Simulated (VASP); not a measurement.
# CaBeBC (P3m1) in VASP: notebook

The runs below take CaBeBC through relaxation of cell and atoms, with BLYP, AM05, PW91, optB88-vdW.

Everything below comes from runs of VASP 6.6.1. Logs are shortened: lines on timing, memory, paths and dates and some standing lists are left out, and cuts for length are marked.

## (1) The crystal as given

Symmetry: P3m1, No. 156, trigonal system. Conventional cell: a = 3.309 Å, b = 3.309 Å, c = 5.130 Å, α = 90.00°, β = 90.00°, γ = 120.00°. Ca (site symmetry 3m) has 3 C at 2.59 Å and 3 B at 2.73 Å as nearest neighbours. Around Be (site symmetry 3m) lie 3 C at 1.99 Å and 3 B at 2.10 Å. B (site symmetry 3m) is surrounded by 1 C at 1.43 Å. C (site symmetry 3m) is surrounded by 1 B at 1.43 Å.

The cell was built by a generator and needn't be a form met in nature.

## (2) Relaxation of cell and atoms, BLYP

INCAR reads:

```
SYSTEM = CaBeBC
PREC = Accurate ; ENCUT = 600
EDIFF = 1E-6 ; ISMEAR = -1
SIGMA = 0.05 ; LREAL = .FALSE.
LASPH = .TRUE. ; NELM = 100
ALGO = Fast ; ISIF = 3
LWAVE = .FALSE. ; LCHARG = .FALSE.
GGA = B5 ; ALDAX = 1.0
AGGAX = 1.0 ; AGGAC = 1.0
ALDAC = 0.0 ; IBRION = 2
NSW = 60 ; EDIFFG = -0.005
```

KPOINTS reads:

```
Automatic mesh
0
G
  7 7 4
  0 0 0
```

POSCAR reads:

```
CaBeBC
1.0
    3.3087300000      0.0000000000      0.0000000000
   -1.6543600000      2.8654400000      0.0000000000
    0.0000000000      0.0000000000      5.1304400000
Ca Be B C
1 1 1 1
Direct
    0.3333300000      0.6666700000      0.5285500000
    0.0000000000      0.0000000000      0.9787300000
    0.6666700000      0.3333300000      0.1480200000
    0.6666700000      0.3333300000      0.8683300000
```

Potentials or basis: VASP PAW PBE potentials, release 64 (Ca_sv, Be, B, C).

Started as:

```console
$ cat potpaw_PBE.64/Ca_sv/POTCAR potpaw_PBE.64/Be/POTCAR potpaw_PBE.64/B/POTCAR potpaw_PBE.64/C/POTCAR > POTCAR
$ mpirun -np 1 vasp_std > vasp.out
```

OUTCAR:

```text
SYSTEM = CaBeBC
   PREC = Accurate
   ENCUT = 600
   EDIFF = 1E-6
   ISMEAR = -1
   LREAL = .FALSE.
   LASPH = .TRUE.
   NELM = 100
   ISIF = 3
   GGA = B5
   IBRION = 2
   NSW = 60
   EDIFFG = -0.005

 ion  position               nearest neighbor table
   1  0.333  0.667  0.529-   4 2.59   4 2.59   4 2.59
   2  0.000  0.000  0.979-   4 1.99   4 1.99   4 1.99   3 2.10   3 2.10   3 2.10
   3  0.667  0.333  0.148-   4 1.43   2 2.10   2 2.10   2 2.10
   4  0.667  0.333  0.868-   3 1.43   2 1.99   2 1.99   2 1.99   1 2.59   1 2.59   1 2.59

  LATTYP: Found a hexagonal cell.
 ALAT       =     3.3087300000
 C/A-ratio  =     1.5505768074

  Lattice vectors:

 A1 = (   3.3087300000,   0.0000000000,   0.0000000000)
 A2 = (  -1.6543600000,   2.8654400000,   0.0000000000)
 A3 = (   0.0000000000,   0.0000000000,   5.1304400000)

Analysis of symmetry for initial positions (statically):
=====================================================================
 Subroutine PRICEL returns:
 Original cell was already a primitive cell.

 Routine SETGRP: Setting up the symmetry group for a
 hexagonal supercell.

 Subroutine GETGRP returns: Found  2 space group operations
 (whereof  2 operations were pure point group operations)
 out of a pool of 24 trial point group operations.

The static configuration has the point symmetry C_1h.

Analysis of symmetry for dynamics (positions and initial velocities):
=====================================================================
 Subroutine PRICEL returns:
 Original cell was already a primitive cell.

 Routine SETGRP: Setting up the symmetry group for a
 hexagonal supercell.

 Subroutine GETGRP returns: Found  2 space group operations
 (whereof  2 operations were pure point group operations)
 out of a pool of 24 trial point group operations.

The dynamic configuration has the point symmetry C_1h.

 Subroutine INISYM returns: Found  2 space group operations
 (whereof  2 operations are pure point group operations),
 and found     1 'primitive' translations

----------------------------------------------------------------------------------------

                                     Primitive cell

  volume of cell :      48.6415

  direct lattice vectors                    reciprocal lattice vectors
     3.308730000  0.000000000  0.000000000     0.302230765  0.174492744  0.000000000
    -1.654360000  2.865440000  0.000000000     0.000000000  0.348986543  0.000000000
     0.000000000  0.000000000  5.130440000     0.000000000  0.000000000  0.194915056

  length of vectors
     3.308730000  3.308723833  5.130440000     0.348985893  0.348986543  0.194915056

  position of ions in fractional coordinates (direct lattice)
     0.333330000  0.666670000  0.528550000
     0.000000000  0.000000000  0.978730000
     0.666670000  0.333330000  0.148020000
     0.666670000  0.333330000  0.868330000

  ion indices of the primitive-cell ions
   primitive index   ion index
                 1           1
                 2           2
                 3           3
                 4           4

----------------------------------------------------------------------------------------

 KPOINTS: Automatic mesh

Automatic generation of k-mesh.
 Grid dimensions read from file:
 generate k-points for:    7    7    4

 Generating k-lattice:

  Cartesian coordinates                     Fractional coordinates (reciprocal lattice)
     0.043175824  0.024927535  0.000000000     0.142857143  0.000000000  0.000000000
     0.000000000  0.049855220  0.000000000     0.000000000  0.142857143  0.000000000
     0.000000000  0.000000000  0.048728764     0.000000000  0.000000000  0.250000000

  Length of vectors
     0.049855128  0.049855220  0.048728764

  Shift w.r.t. Gamma in fractional coordinates (k-lattice)
     0.000000000  0.000000000  0.000000000

 Subroutine IBZKPT returns following result:
 ===========================================

 Found     60 irreducible k-points:

 Following reciprocal coordinates:
            Coordinates               Weight
  0.000000  0.000000  0.000000      1.000000
  0.142857  0.000000  0.000000      4.000000
 -0.142857  0.142857  0.000000      2.000000
  0.285714 -0.000000  0.000000      4.000000
 -0.285714  0.285714  0.000000      2.000000
  0.428571 -0.000000  0.000000      4.000000
[... 16 lines left out ...]
  0.000000  0.285714  0.250000      4.000000
 -0.285714  0.285714  0.250000      2.000000
 [... further k-points ...]
   k-points           NKPTS =     60   k-points in BZ     NKDIM =     60   number of bands    NBANDS=     13
   number of dos      NEDOS =    301   number of ions     NIONS =      4
   total plane-waves  NPLWV =  32928
   dimension x,y,z NGX =    28 NGY =   28 NGZ =   42
   dimension x,y,z NGXF=    56 NGYF=   56 NGZF=   84
   ions per type =               1   1   1   1
   NGX,Y,Z   is equivalent  to a cutoff of  14.07, 14.07, 13.61 a.u.
   NGXF,Y,Z  is equivalent  to a cutoff of  28.14, 28.14, 27.22 a.u.
 SYSTEM =  CaBeBC
   PREC   = accura    normal or accurate (medium, high low for compatibility)
   ISTART =      0    job   : 0-new  1-cont  2-samecut
   ICHARG =      2    charge: 1-file 2-atom 10-const
   ISPIN  =      1    spin polarized calculation?
   LNONCOLLINEAR =      F non collinear calculations
   LSORBIT =      F    spin-orbit coupling
   LASPH  =      T    aspherical Exc in radial PAW
   ENCUT  =  600.0 eV  44.10 Ry    6.64 a.u.   6.61  6.61 10.25*2*pi/ulx,y,z
   NELM   =    100;   NELMIN=  2; NELMDL= -5     # of ELM steps
   EDIFF  = 0.1E-05   stopping-criterion for ELM
   LREAL  =      F    real-space projection
   EDIFFG = -.5E-02   stopping-criterion for IOM
   NSW    =     60    number of steps for IOM
   IBRION =      2    ionic relax: 0-MD 1-quasi-New 2-CG
   NFREE  =      1    steps in history (QN), initial steepest desc. (CG)
   ISIF   =      3    stress and relaxation
   ISYM   =      2    0-nonsym 1-usesym 2-fastsym
   POTIM  = 0.5000    time-step for ionic-motion
   TEBEG  =    0.0;   TEEND  =   0.0 temperature during run
   PSTRESS=    0.0 pullay stress
   NELECT =      19.0000    total number of electrons
   NUPDOWN=      -1.0000    fix difference up-down
   EMIN   =  10.00;   EMAX   =-10.00  energy-range for DOS
   EFERMI =   0.00;   METHOD = LEGACY
   ISMEAR =    -1;   SIGMA  =   0.05  broadening in eV -4-tet -1-fermi 0-gaus
   EFERMI_NEDOS =   21; number of points for ismear=-14 and -15
   IALGO  =     68    algorithm
   IMIX   =      4    mixing-type and parameters
     AMIX     =   0.40;   BMIX     =  1.00
     AMIX_MAG =   1.60;   BMIX_MAG =  1.00
  volume/ion in A,a.u.               =      12.16        82.06
  Fermi-wavevector in a.u.,A,eV,Ry     =   1.196714  2.261461 19.485227  1.432124
  Thomas-Fermi vector in A             =   2.332647
   LORBIT       =      0    0 simple, 1 ext, 2 COOP (PROOUT), +10 PAW based schemes
   GGA     = B5    functional components
   LHFCALC =     F    Hartree Fock is set to
   AEXX    =    0.0000 exact exchange contribution
   IVDW    =     0    specifies the selected vdW correction
   LEPSILON=     F    determine dielectric tensor
   LRPA    =     F    only Hartree local field effects (RPA)
 conjugate gradient relaxation of ions
 non-spin polarized calculation
 RMM-DIIS sequential band-by-band and
  energy-cutoff  :      600.00
  volume of cell :       48.64
 maximum number of plane-waves:      1641
   NGX = 13   NGY = 13   NGZ = 21

--------------------------------------- Ionic step        1  -------------------------------------------

 number of electron      19.0000000 magnetization

 Free energy of the ion-electron system (eV)
  ---------------------------------------------------
  ext. energy  EPLUGINS =         0.00000000
  ---------------------------------------------------
  free energy    TOTEN  =       -19.58302709 eV

  energy without entropy =      -19.57695201  energy(sigma->0) =      -19.57998955

------------------------ aborting loop because EDIFF is reached ----------------------------------------

  FORCE on cell =-STRESS in cart. coord.  units (eV):
  Direction    XX          YY          ZZ          XY          YZ          ZX
  --------------------------------------------------------------------------------------
  -------------------------------------------------------------------------------------
  Total        0.9016275      0.9016604      0.1925913      0.0000323      0.0000263     -0.0000457
  in kB       29.6982251     29.6993073      6.3436607      0.0010651      0.0008679     -0.0015037
  external PRESSURE =      21.9137310 kB  Pullay stress =       0.0000000 kB
[... 95 lines left out ...]
  FREE ENERGIE OF THE ION-ELECTRON SYSTEM (eV)
  ---------------------------------------------------
  free  energy   TOTEN  =       -19.5925492145 eV

  energy  without entropy=      -19.5861529335  energy(sigma->0) =      -19.58935107

[... ionic steps 4 to 10 ...]

--------------------------------------- Ionic step       11  -------------------------------------------

 number of electron      19.0000000 magnetization

------------------------ aborting loop because EDIFF is reached ----------------------------------------

  FORCE on cell =-STRESS in cart. coord.  units (eV):
  Direction    XX          YY          ZZ          XY          YZ          ZX
  --------------------------------------------------------------------------------------
  -------------------------------------------------------------------------------------
  Total       -0.0171804     -0.0171876     -0.0011610     -0.0000063     -0.0000046      0.0000080
  in kB       -0.5494391     -0.5496693     -0.0371298     -0.0002018     -0.0001475      0.0002555
  external PRESSURE =      -0.3787461 kB  Pullay stress =       0.0000000 kB
[... 61 lines left out ...]
  energy  without entropy=      -19.5915463327  energy(sigma->0) =      -19.59484451

--------------------------------------- Ionic step       13  -------------------------------------------

 number of electron      19.0000000 magnetization

 Free energy of the ion-electron system (eV)
  ---------------------------------------------------
  ext. energy  EPLUGINS =         0.00000000
  ---------------------------------------------------
  free energy    TOTEN  =       -19.59814520 eV

  energy without entropy =      -19.59154646  energy(sigma->0) =      -19.59484583

 E-fermi :   4.7244     XC(G=0):  -9.5941

 val. band max:        4.6804821003   @ k =   0.4286  -0.0000   0.0000
 cond. band min:       4.7594002499   @ k =  -0.1429   0.4286   0.2500
 fundamental gap:      0.0789181496
 Fermi energy:         4.7243537487

 k-point     1 :       0.0000    0.0000    0.0000
  band No.  band energies     occupation
      1     -35.4941      2.00000
      2     -16.6534      2.00000
      3     -16.4386      2.00000
      4     -16.4386      2.00000
      5      -8.1540      2.00000
      6      -0.6665      2.00000
      7       0.8459      2.00000
      8       3.1222      2.00000
      9       3.1222      2.00000
     10       6.9855      0.00000
     11       8.8379      0.00000
     12       8.8379      0.00000
     13       9.1457      0.00000
[... 353 lines left out ...]
 k-point    24 :      -0.2857    0.2857    0.2500
  band No.  band energies     occupation
      1     -35.4510      2.00000
      2     -16.7622      2.00000
      3     -16.5876      2.00000
      4     -16.5092      2.00000
      5      -7.4855      2.00000
      6      -0.5907      2.00000
      7       0.3396      2.00000
      8       2.2741      2.00000
      9       2.7997      2.00000
     10       5.3081      0.00002
     11       7.2929      0.00000
     12       8.1956      0.00000
     13       9.2988      0.00000

 [... further k-points ...]
[... 5 lines left out ...]
  --------------------------------------------------------------------------------------
  -------------------------------------------------------------------------------------
  Total       -0.0047107     -0.0047211      0.0067117     -0.0000091     -0.0000042      0.0000073
  in kB       -0.1507134     -0.1510488      0.2147357     -0.0002912     -0.0001343      0.0002326
  external PRESSURE =      -0.0290089 kB  Pullay stress =       0.0000000 kB
[... 19 lines left out ...]
  FREE ENERGIE OF THE ION-ELECTRON SYSTEM (eV)
  ---------------------------------------------------
  free  energy   TOTEN  =       -19.5981451969 eV

  energy  without entropy=      -19.5915464625  energy(sigma->0) =      -19.59484583

 reached required accuracy - stopping structural energy minimisation
```

Run time: 6.5 min. Hardware: 1 thread of Intel Xeon Platinum 8488C (Sapphire Rapids), shared host; peak memory 0.23 GiB.

What came out:

* Free energy: -19.5981 eV
* Relaxed volume: 12.52 Å³/atom
* Relaxed cell: a = 3.348 Å, b = 3.348 Å, c = 5.160 Å, α = 90.00°, β = 90.00°, γ = 120.00°
* Space group after relaxing (to 0.05 Å): P3m1 (No. 156)
* Energy gained by relaxing: 3.8 meV/atom
* Ionic steps: 13
* Pressure after relaxing: 0.0 GPa
* Largest force after relaxing: 0.004 eV/Å
* Band gap on the k mesh: none (metal or under the smearing width)

Forces in eV/Å, atoms in the order of the input:
```
Ca   0.000  0.000  0.003
Be   0.000  0.000 -0.003
B    0.000  0.000 -0.003
C    0.000  0.000  0.004
```

The path:
```
step  energy change (eV)  largest force (eV/Å)  pressure (GPa)  volume (Å³)
   1              0.0000                0.4720            2.19        48.64
   2              0.0002                1.1225            1.82        49.82
   3             -0.0095                0.3451            1.94        49.23
   4             -0.0108                0.2741           -1.64        50.85
   5             -0.0150                0.0238           -0.04        50.08
   6             -0.0150                0.0207            0.00        50.07
   7             -0.0151                0.0286            0.02        50.08
   8             -0.0151                0.0358            0.02        50.09
   9             -0.0151                0.0236           -0.06        50.10
  10             -0.0151                0.0066           -0.03        50.10
  11             -0.0151                0.0069           -0.04        50.10
  12             -0.0151                0.0053           -0.02        50.09
  13             -0.0151                0.0035            0.00        50.08
```

Final structure:
```xyz
4
Lattice="3.3477 0.0000 0.0000 -1.6739 2.8992 0.0000 0.0000 0.0000 5.1596" Properties=species:S:1:pos:R:3 pbc="T T T"
Ca    0.0000    1.9328    2.7215
Be   -1.6739    2.8992    5.0462
B     1.6739    0.9664    0.7596
C     1.6739    0.9664    4.4935
```

Levels at points of the mesh, in eV from the Fermi level:
```tsv
k point	band 7	band 8	band 9	band 10	band 11	band 12
(0.00, 0.00, 0.00)	-3.88	-1.60	-1.60	2.26	4.11	4.11
(0.00, 0.00, 0.50)	-1.83	-1.52	-1.52	1.51	3.08	3.08
```

Caveat: the PAW data sets were made with another functional, which shifts forces and pressure a little.

(Part 1 of 2 ends here.)
